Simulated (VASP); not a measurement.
OSZICAR of a VASP run on SiSe2 (space group Ibam):

OSZICAR:
```
       N       E                     dE             d eps       ncg     rms          rms(c)
DAV:   1     0.109250197802E+03    0.10925E+03   -0.89957E+03 15008   0.353E+02
DAV:   2    -0.221993661111E+02   -0.13145E+03   -0.12314E+03 18636   0.928E+01
DAV:   3    -0.297894689501E+02   -0.75901E+01   -0.74775E+01 18464   0.211E+01
DAV:   4    -0.298529518703E+02   -0.63483E-01   -0.63464E-01 17944   0.209E+00
DAV:   5    -0.298535418633E+02   -0.58999E-03   -0.58997E-03 18072   0.206E-01    0.974E+00
DAV:   6    -0.294347138845E+02    0.41883E+00   -0.14920E-01 17180   0.108E+00    0.567E+00
DAV:   7    -0.293202770779E+02    0.11444E+00   -0.20269E-01 17092   0.118E+00    0.767E-01
DAV:   8    -0.293189112213E+02    0.13659E-02   -0.26299E-02 16896   0.395E-01    0.430E-01
DAV:   9    -0.293191618288E+02   -0.25061E-03   -0.16583E-03 18132   0.102E-01    0.169E-01
DAV:  10    -0.293191821034E+02   -0.20275E-04   -0.12983E-04 18564   0.257E-02    0.820E-02
DAV:  11    -0.293192406037E+02   -0.58500E-04   -0.65914E-05 16804   0.210E-02    0.257E-02
DAV:  12    -0.293192388348E+02    0.17688E-05   -0.14142E-06 17488   0.365E-03    0.115E-02
DAV:  13    -0.293192398011E+02   -0.96628E-06   -0.16648E-06 17048   0.287E-03    0.176E-03
DAV:  14    -0.293192398240E+02   -0.22925E-07   -0.45877E-08 16952   0.569E-04
   1 F= -.29319240E+02 E0= -.29319240E+02  d E =-.181777E-28
 imaginary and real dielectric function
```

**Question.** Which electronic solver shows in the log?

**Answer.** It is blocked Davidson (ALGO = Normal, or the opening steps of other solvers). The INCAR had ALGO = Normal.

**Question.** Can the final energy be trusted as converged?

**Answer.** The run converged. It stopped with EDIFF = 1E-7, NELM = 100 (PBEsol GGA, plane waves, VASP's PBE PAW potentials (set 64)). The dielectric response may not be converged in the k-mesh; for small gaps it tends to come out too large. Without a dispersion term in the relaxation, distances and binding between the weakly bound layers, chains or molecules are unreliable, and so is what depends on them.

The structure comes from a computed database's SiSe2 entry (Ibam); how it stands against other phases isn't given here. It was relaxed first, which changed the volume by -8 %.
